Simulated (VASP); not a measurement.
Consider the following.

```
TiO2
1.0
    2.96975     0.00000     0.00000
    0.00000     6.57004     0.00000
    0.00000     0.00000    25.03716
O Ti
12 6
Direct
  0.00000   0.50000   0.32030
  0.00000   0.00000   0.44821
  0.50000   0.81473   0.36206
  0.50000   0.18527   0.36206
  0.00000   0.50000   0.42230
  0.00000   0.50000   0.57770
  0.50000   0.29516   0.50000
  0.50000   0.70484   0.50000
  0.00000   0.00000   0.55179
  0.50000   0.81473   0.63794
  0.50000   0.18527   0.63794
  0.00000   0.50000   0.67970
  0.00000   0.00000   0.37415
  0.50000   0.50000   0.36369
  0.00000   0.50000   0.50000
  0.50000   0.00000   0.50000
  0.00000   0.00000   0.62585
  0.50000   0.50000   0.63631
```

These are PBE GGA, VASP's PBE PAW potentials (set 64) (plane waves; VASP) values and carry that method's errors. Run with PREC = Normal, LREAL = Auto, 450 eV cut-off, 7×3×1 Γ-centred mesh, Gaussian smearing of 0.050 eV, potentials O Ti_sv.

Q: Predict the energy per atom (σ→0), band gap (on the k-mesh) with the smallest direct gap where there is one.

A: 
```
Property                                     Result
-----------------------------------  --------------
band gap (on the k-mesh)                    1.36 eV
smallest direct gap (on the k-mesh)         1.36 eV
energy per atom (σ→0)                -8.856 eV/atom
```

The absolute energy has meaning only against runs of the same code, potentials and settings.

The cell is a thin slab with vacuum, built from TiO2 (rutile): (110) face.
